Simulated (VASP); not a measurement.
# LuInBr2O2 (P4mm) in VASP: single point with PBE

Aim: the single point of LuInBr2O2 with PBE.

Everything below comes from runs of VASP 6.6.1. Logs are shortened: lines on timing, memory, paths and dates and some standing lists are left out, and cuts for length are marked.

### Step 1. The cell of the first run

Symmetry: P4mm, No. 99, tetragonal system. The conventional cell has a = 3.793 Å, b = 3.793 Å, c = 9.328 Å, α = 90.00°, β = 90.00°, γ = 90.00°. In (site symmetry 4mm) has 4 O at 2.19 Å within 2.9 Å. Lu (site symmetry 4mm) has 4 O at 2.20 Å within 2.9 Å. Within 4.2 Å of Br (site symmetry 4mm) lie 4 In at 3.19 Å and 4 O at 3.39 Å and 4 Br at 3.79 Å and 1 Lu at 3.92 Å. Within 4.1 Å of Br (site symmetry 4mm) lie 4 Lu at 3.15 Å and 4 O at 3.35 Å and 4 Br at 3.79 Å and 1 In at 3.85 Å. O (site symmetry 2mm) has 2 In at 2.19 Å and 2 Lu at 2.20 Å and 4 O at 2.68 Å within 2.9 Å.

### Step 2. Single point, PBE

INCAR

```
SYSTEM = LuInBr2O2
PREC = Accurate ; ENCUT = 520
EDIFF = 1E-6 ; ISMEAR = 0
SIGMA = 0.01 ; LREAL = .FALSE.
LASPH = .TRUE. ; NELM = 100
ALGO = Normal ; ISIF = 2
LWAVE = .FALSE. ; LCHARG = .FALSE.
GGA = PE ; NBANDS = 41
```

KPOINTS

```
regular mesh
0
G
  6 6 4
  0 0 0
```

POSCAR

```
LuInBr2O2
1.0
    3.7934251370      0.0000000000      0.0000000000
    0.0000000000      3.7934251370      0.0000000000
    0.0000000000      0.0000000000      9.3275771470
In Lu Br O
1 1 2 2
Direct
    0.0000000000      0.5000000000      0.3839133993
    0.5000000000      0.0000000000      0.6199785296
    0.5000000000      0.0000000000      0.1993146771
    0.0000000000      0.5000000000      0.7963063978
    0.0000000000      0.0000000000      0.5002434981
    0.5000000000      0.5000000000      0.5002434981
```

Potentials or basis: VASP PAW PBE potentials, release 64 (In_d, Lu, Br, O).

Launch:

```console
$ cat potpaw_PBE.64/In_d/POTCAR potpaw_PBE.64/Lu/POTCAR potpaw_PBE.64/Br/POTCAR potpaw_PBE.64/O/POTCAR > POTCAR
$ mpirun -np 1 vasp_std > vasp.out
```

OUTCAR:

```text
SYSTEM = LuInBr2O2
   PREC = Accurate
   ENCUT = 520
   EDIFF = 1E-6
   ISMEAR = 0
   LREAL = .FALSE.
   LASPH = .TRUE.
   NELM = 100
   ISIF = 2
   GGA = PE

 ion  position               nearest neighbor table
   1  0.000  0.500  0.384-   5 2.19   6 2.19   5 2.19   6 2.19   3 3.19   3 3.19   3 3.19   3 3.19
                             2 3.47   2 3.47   2 3.47   2 3.47
   2  0.500  0.000  0.620-   5 2.20   6 2.20   6 2.20   5 2.20   4 3.15   4 3.15   4 3.15   4 3.15
                             1 3.47   1 3.47   1 3.47   1 3.47
   3  0.500  0.000  0.199-   1 3.19   1 3.19   1 3.19   1 3.19
   4  0.000  0.500  0.796-   2 3.15   2 3.15   2 3.15   2 3.15
   5  0.000  0.000  0.500-   1 2.19   1 2.19   2 2.20   2 2.20
   6  0.500  0.500  0.500-   1 2.19   1 2.19   2 2.20   2 2.20

  LATTYP: Found a simple tetragonal cell.
 ALAT       =     3.7934251370
 C/A-ratio  =     2.4588799858

  Lattice vectors:

 A1 = (   3.7934251370,   0.0000000000,   0.0000000000)
 A2 = (   0.0000000000,   3.7934251370,   0.0000000000)
 A3 = (   0.0000000000,   0.0000000000,   9.3275771470)

Analysis of symmetry for initial positions (statically):
=====================================================================
 Subroutine PRICEL returns:
 Original cell was already a primitive cell.

 Routine SETGRP: Setting up the symmetry group for a
 simple tetragonal supercell.

 Subroutine GETGRP returns: Found  8 space group operations
 (whereof  4 operations were pure point group operations)
 out of a pool of 16 trial point group operations.

The static configuration has the point symmetry C_2v.
 The point group associated with its full space group is C_4v.

Analysis of symmetry for dynamics (positions and initial velocities):
=====================================================================
 Subroutine PRICEL returns:
 Original cell was already a primitive cell.

 Routine SETGRP: Setting up the symmetry group for a
 simple tetragonal supercell.

 Subroutine GETGRP returns: Found  8 space group operations
 (whereof  4 operations were pure point group operations)
 out of a pool of 16 trial point group operations.

The dynamic configuration has the point symmetry C_2v.
 The point group associated with its full space group is C_4v.

 Subroutine INISYM returns: Found  8 space group operations
 (whereof  4 operations are pure point group operations),
 and found     1 'primitive' translations

----------------------------------------------------------------------------------------

                                     Primitive cell

  volume of cell :     134.2245

  direct lattice vectors                    reciprocal lattice vectors
     3.793425137  0.000000000  0.000000000     0.263614007  0.000000000  0.000000000
     0.000000000  3.793425137  0.000000000     0.000000000  0.263614007  0.000000000
     0.000000000  0.000000000  9.327577147     0.000000000  0.000000000  0.107208977

  length of vectors
     3.793425137  3.793425137  9.327577147     0.263614007  0.263614007  0.107208977

  position of ions in fractional coordinates (direct lattice)
     0.000000000  0.500000000  0.383913399
     0.500000000  0.000000000  0.619978530
     0.500000000  0.000000000  0.199314677
     0.000000000  0.500000000  0.796306398
     0.000000000  0.000000000  0.500243498
     0.500000000  0.500000000  0.500243498

  ion indices of the primitive-cell ions
   primitive index   ion index
                 1           1
                 2           2
                 3           3
                 4           4
                 5           5
                 6           6

----------------------------------------------------------------------------------------

 KPOINTS: regular mesh

Automatic generation of k-mesh.
 Grid dimensions read from file:
 generate k-points for:    6    6    4

 Generating k-lattice:

  Cartesian coordinates                     Fractional coordinates (reciprocal lattice)
     0.043935668  0.000000000  0.000000000     0.166666667  0.000000000  0.000000000
     0.000000000  0.043935668  0.000000000     0.000000000  0.166666667  0.000000000
     0.000000000  0.000000000  0.026802244     0.000000000  0.000000000  0.250000000

  Length of vectors
     0.043935668  0.043935668  0.026802244

  Shift w.r.t. Gamma in fractional coordinates (k-lattice)
     0.000000000  0.000000000  0.000000000

 Subroutine IBZKPT returns following result:
 ===========================================

 Found     30 irreducible k-points:

 Following reciprocal coordinates:
            Coordinates               Weight
  0.000000  0.000000  0.000000      1.000000
  0.166667  0.000000  0.000000      4.000000
  0.333333  0.000000  0.000000      4.000000
  0.500000  0.000000  0.000000      2.000000
  0.166667  0.166667  0.000000      4.000000
  0.333333  0.166667  0.000000      8.000000
[... 16 lines left out ...]
  0.333333  0.000000  0.500000      4.000000
  0.500000  0.000000  0.500000      2.000000
 [... further k-points ...]
   k-points           NKPTS =     30   k-points in BZ     NKDIM =     30   number of bands    NBANDS=     41
   number of dos      NEDOS =    301   number of ions     NIONS =      6
   total plane-waves  NPLWV =  54880
   dimension x,y,z NGX =    28 NGY =   28 NGZ =   70
   dimension x,y,z NGXF=    56 NGYF=   56 NGZF=  140
   ions per type =               1   1   2   2
   NGX,Y,Z   is equivalent  to a cutoff of  12.27, 12.27, 12.48 a.u.
   NGXF,Y,Z  is equivalent  to a cutoff of  24.54, 24.54, 24.95 a.u.
 SYSTEM =  LuInBr2O2
   PREC   = accura    normal or accurate (medium, high low for compatibility)
   ISTART =      0    job   : 0-new  1-cont  2-samecut
   ICHARG =      2    charge: 1-file 2-atom 10-const
   ISPIN  =      1    spin polarized calculation?
   LNONCOLLINEAR =      F non collinear calculations
   LSORBIT =      F    spin-orbit coupling
   LASPH  =      T    aspherical Exc in radial PAW
   ENCUT  =  520.0 eV  38.22 Ry    6.18 a.u.   7.05  7.05 17.34*2*pi/ulx,y,z
   NELM   =    100;   NELMIN=  2; NELMDL= -5     # of ELM steps
   EDIFF  = 0.1E-05   stopping-criterion for ELM
   LREAL  =      F    real-space projection
   EDIFFG = 0.1E-04   stopping-criterion for IOM
   NSW    =      0    number of steps for IOM
   IBRION =     -1    ionic relax: 0-MD 1-quasi-New 2-CG
   NFREE  =      0    steps in history (QN), initial steepest desc. (CG)
   ISIF   =      2    stress and relaxation
   ISYM   =      2    0-nonsym 1-usesym 2-fastsym
   POTIM  = 0.5000    time-step for ionic-motion
   TEBEG  =    0.0;   TEEND  =   0.0 temperature during run
   PSTRESS=    0.0 pullay stress
   NELECT =      64.0000    total number of electrons
   NUPDOWN=      -1.0000    fix difference up-down
   EMIN   =  10.00;   EMAX   =-10.00  energy-range for DOS
   EFERMI =   0.00;   METHOD = LEGACY
   ISMEAR =     0;   SIGMA  =   0.01  broadening in eV -4-tet -1-fermi 0-gaus
   EFERMI_NEDOS =   21; number of points for ismear=-14 and -15
   IALGO  =     38    algorithm
   IMIX   =      4    mixing-type and parameters
     AMIX     =   0.40;   BMIX     =  1.00
     AMIX_MAG =   1.60;   BMIX_MAG =  1.00
  volume/ion in A,a.u.               =      22.37       150.97
  Fermi-wavevector in a.u.,A,eV,Ry     =   1.278962  2.416887 22.255634  1.635743
  Thomas-Fermi vector in A             =   2.411474
   LORBIT       =      0    0 simple, 1 ext, 2 COOP (PROOUT), +10 PAW based schemes
   GGA     = PE    functional components
   LHFCALC =     F    Hartree Fock is set to
   AEXX    =    0.0000 exact exchange contribution
   IVDW    =     0    specifies the selected vdW correction
   LEPSILON=     F    determine dielectric tensor
   LRPA    =     F    only Hartree local field effects (RPA)
 non-spin polarized calculation
 Gauss-broadening in eV      SIGMA  =   0.01
  energy-cutoff  :      520.00
  volume of cell :      134.22
 maximum number of plane-waves:      3648
   NGX = 15   NGY = 15   NGZ = 35

 number of electron      64.0000000 magnetization

 Free energy of the ion-electron system (eV)
  ---------------------------------------------------
  ext. energy  EPLUGINS =         0.00000000
  ---------------------------------------------------
  free energy    TOTEN  =       -31.64228002 eV

  energy without entropy =      -31.64228002  energy(sigma->0) =      -31.64228002

 E-fermi :   1.2574     XC(G=0):  -9.1244

 val. band max:        1.1843292590   @ k =   0.5000   0.5000   0.5000
 cond. band min:       2.2090540921   @ k =   0.5000   0.5000   0.5000
 fundamental gap:      1.0247248331
 Fermi energy:         1.2574347689

 k-point     1 :       0.0000    0.0000    0.0000
  band No.  band energies     occupation
      1     -52.9263      2.00000
      2     -23.8691      2.00000
      3     -23.5891      2.00000
      4     -23.5891      2.00000
      5     -16.1362      2.00000
      6     -15.3472      2.00000
[... 33 lines left out ...]
     40       9.6049      0.00000
     41       9.7507      0.00000

 k-point     2 :       0.1667    0.0000    0.0000
  band No.  band energies     occupation
      1     -52.9254      2.00000
      2     -23.8608      2.00000
      3     -23.6526      2.00000
      4     -23.5861      2.00000
      5     -16.0359      2.00000
      6     -15.3542      2.00000
[... 33 lines left out ...]
     40       9.3851      0.00000
     41       9.7793      0.00000

 k-point     3 :       0.3333    0.0000    0.0000
  band No.  band energies     occupation
      1     -52.9236      2.00000
      2     -23.8486      2.00000
      3     -23.7708      2.00000
      4     -23.5799      2.00000
      5     -15.8166      2.00000
      6     -15.3975      2.00000
[... 33 lines left out ...]
     40       9.2698      0.00000
     41       9.8050      0.00000

 k-point     4 :       0.5000    0.0000    0.0000
  band No.  band energies     occupation
      1     -52.9227      2.00000
      2     -23.8603      2.00000
      3     -23.8100      2.00000
      4     -23.5769      2.00000
      5     -15.6716      2.00000
      6     -15.4597      2.00000
[... 825 lines left out ...]
     40       9.3925      0.00000
     41       9.7682      0.00000

 k-point    23 :       0.3333    0.0000    0.5000
  band No.  band energies     occupation
      1     -52.9236      2.00000
      2     -23.8485      2.00000
      3     -23.7708      2.00000
      4     -23.5799      2.00000
      5     -15.8165      2.00000
      6     -15.3976      2.00000
[... 33 lines left out ...]
     40       9.5524      0.00000
     41       9.7604      0.00000

 k-point    24 :       0.5000    0.0000    0.5000
  band No.  band energies     occupation
      1     -52.9227      2.00000
      2     -23.8603      2.00000
      3     -23.8099      2.00000
      4     -23.5769      2.00000
      5     -15.6715      2.00000
      6     -15.4597      2.00000
[... 33 lines left out ...]
     40       9.3210      0.00000
     41      10.0360      0.00000

 [... further k-points ...]

------------------------ aborting loop because EDIFF is reached ----------------------------------------

  FORCE on cell =-STRESS in cart. coord.  units (eV):
  Direction    XX          YY          ZZ          XY          YZ          ZX
  --------------------------------------------------------------------------------------
  -------------------------------------------------------------------------------------
  Total        0.3578974      0.3578974      0.2280627      0.0000000      0.0000000      0.0000000
  in kB        4.2720589      4.2720589      2.7222810      0.0000000      0.0000000      0.0000000
  external PRESSURE =       3.7554663 kB  Pullay stress =       0.0000000 kB

 VOLUME and BASIS-vectors are now :
 -----------------------------------------------------------------------------
  energy-cutoff  :      520.00
  volume of cell :      134.22
      direct lattice vectors                 reciprocal lattice vectors
     3.793425137  0.000000000  0.000000000     0.263614007  0.000000000  0.000000000
     0.000000000  3.793425137  0.000000000     0.000000000  0.263614007  0.000000000
     0.000000000  0.000000000  9.327577147     0.000000000  0.000000000  0.107208977

 POSITION                                       TOTAL-FORCE (eV/Angst)
 -----------------------------------------------------------------------------------
      0.00000      1.89671      3.58098         0.000000      0.000000     -0.036662
      1.89671      0.00000      5.78290         0.000000      0.000000      0.142811
      1.89671      0.00000      1.85912         0.000000      0.000000     -0.011911
      0.00000      1.89671      7.42761         0.000000      0.000000      0.010717
      0.00000      0.00000      4.66606         0.000000      0.000000     -0.052478
      1.89671      1.89671      4.66606         0.000000      0.000000     -0.052478
 -----------------------------------------------------------------------------------
    total drift:                                0.000000     -0.000000      0.000359

  FREE ENERGIE OF THE ION-ELECTRON SYSTEM (eV)
  ---------------------------------------------------
  free  energy   TOTEN  =       -31.6422800191 eV

  energy  without entropy=      -31.6422800191  energy(sigma->0) =      -31.64228002
```

It took 3.2 min on 1 thread of AMD EPYC 7R13 (Zen 3), shared host; peak memory 0.31 GiB.

What came out:

```
Free energy            : -31.6423 eV
Pressure               : 0.4 GPa
Largest force          : 0.143 eV/Å
Band gap on the k mesh : 1.02 eV
```

Forces on the atoms (eV/Å):
```
In   0.000  0.000 -0.037
Lu   0.000  0.000  0.143
Br   0.000  0.000 -0.012
Br   0.000  0.000  0.011
O    0.000  0.000 -0.052
O    0.000  0.000 -0.052
```

Levels at points of the mesh, in eV from the valence-band top:
| k point | band 28 | band 29 | band 30 | band 31 | band 32 | band 33 | band 34 | band 35 | band 36 | band 37 |
| --- | --- | --- | --- | --- | --- | --- | --- | --- | --- | --- |
| (0.00, 0.00, 0.00) | -0.47 | -0.47 | -0.43 | -0.39 | -0.39 | 1.44 | 4.06 | 5.78 | 6.18 | 6.26 |
| (0.50, 0.00, 0.00) | -1.55 | -0.82 | -0.77 | -0.61 | -0.19 | 3.28 | 5.36 | 5.70 | 6.36 | 6.56 |
| (0.50, 0.50, 0.00) | -1.16 | -1.16 | -0.71 | -0.67 | 0.00 | 1.11 | 4.67 | 6.45 | 6.45 | 6.49 |
| (0.00, 0.00, 0.50) | -0.91 | -0.51 | -0.51 | -0.36 | -0.36 | 1.71 | 4.19 | 5.41 | 6.18 | 6.28 |
| (0.50, 0.00, 0.50) | -1.56 | -0.70 | -0.68 | -0.61 | -0.19 | 3.24 | 5.40 | 5.57 | 6.16 | 6.57 |
| (0.50, 0.50, 0.50) | -1.20 | -1.20 | -0.71 | -0.66 | 0.00 | 1.02 | 4.71 | 6.46 | 6.46 | 6.77 |

Caveat: spin-orbit coupling is left out, which moves the levels of the heavy elements; this functional lacks dispersion, which binds layers or chains, so the pressure and a relaxed spacing across them are unreliable.
